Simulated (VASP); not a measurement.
Write the native input for VASP 6.6.1 that does the following.

```yaml
Task: single point
Functional: LDA
Potentials_or_basis: VASP PAW LDA potentials, release 64 (Si, Te)
Cutoff: 520 eV
k_mesh: 6 × 6 × 6
Occupations: gaussian, width 0.05 eV
Spin: no spin polarisation
Dipole_correction: no
Further_INCAR_settings: ALGO = Normal; EDIFF = 1e-06; NBANDS = 15
```

The structure of SiTe2 lies in POSCAR:

```
SiTe2
1.0
    0.0000000000      3.1041814573      3.1041814573
    3.1041814573      0.0000000000      3.1041814573
    3.1041814573      3.1041814573      0.0000000000
Si Te
1 2
Direct
    0.0000000000      0.0000000000      0.0000000000
    0.2500000000      0.2500000000      0.2500000000
    0.7500000000      0.7500000000      0.7500000000
```

The cell comes from a database or a generator and needn't be the stable form of this composition.

The input as run:

INCAR

```
PREC = Accurate
ENCUT = 520
EDIFF = 1E-6
ISMEAR = 0
SIGMA = 0.05
LREAL = False
LASPH = True
NELM = 100
ALGO = Normal
ISIF = 2
LWAVE = False
LCHARG = False
GGA = CA
NBANDS = 15
```

KPOINTS

```
regular mesh
0
Gamma
  6 6 6
```

Potentials or basis: VASP PAW LDA potentials, release 64 (Si, Te).

Command:

```bash
$ cat potpaw_LDA.64/Si/POTCAR potpaw_LDA.64/Te/POTCAR > POTCAR
$ mpirun -np 1 vasp_std > vasp.out
```

Results of the run:

| Item | Value |
| --- | --- |
| Pressure | 28.9 GPa |
| Band gap on the k mesh | none (metal or under the smearing width) |

Caveat: the pressure on the cell as given is tens of GPa.

Run time: 14 s on 1 thread of Intel(R) Xeon(R) Platinum 8488C (Sapphire Rapids) (shared host), peak memory 0.17 GiB.
